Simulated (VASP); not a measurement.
A convergence study with VASP on WSi2 (MoSi2 type): one setting is varied, all else stays as given below, so the limit is that of these other settings. The cell's lengths are 1 % over those of the tabulated start and one atom is moved, so it is off equilibrium.

```xyz
3
Lattice="-1.6211 1.6211 3.9541 1.6211 -1.6211 3.9541 1.6211 1.6211 -3.9541" Properties=species:S:1:pos:R:3 pbc="T T T"
Si     0.0000     0.0000     5.2590
Si     0.0000     0.0000     2.6493
W      0.0606     0.0000     0.0000
```

The numbers are results of PBE GGA, VASP's PBE PAW potentials (set 64) (plane waves; VASP), not measurements. The tightest run used: 1000 eV cut-off, 15×15×15 Γ-centred mesh, first-order Methfessel-Paxton smearing of 0.10 eV, potentials Si W_sv.

```tsv
setting	E (eV/atom)	pressure (GPa)	largest force (eV/Å)	plane waves
ENCUT = 150	-8.1804	-42.63	0.587	184
ENCUT = 200	-8.2280	-5.46	0.567	279
ENCUT = 250	-8.2502	-2.94	0.584	382
ENCUT = 300	-8.2585	-2.96	0.585	507
```

Task: These are the cheaper rows. Estimate the results at ENCUT = 1000, and how far the last row shown lies from them.

Result: 
```json
[
 {"quantity": "E (eV/atom)", "tightest run": "-8.2643", "last row shown is off by": "0.0057"},
 {"quantity": "pressure (GPa)", "tightest run": "-2.40", "last row shown is off by": "-0.56"},
 {"quantity": "largest force (eV/Å)", "tightest run": "0.582", "last row shown is off by": "0.003"}
]
```

Left out are rungs that failed or repeat a setting and relaxations that didn't move; long series are thinned to 24 rows.

The compound is WSi2 in the MoSi2 type structure. The cell was not relaxed at this level, forces remain on its atoms.
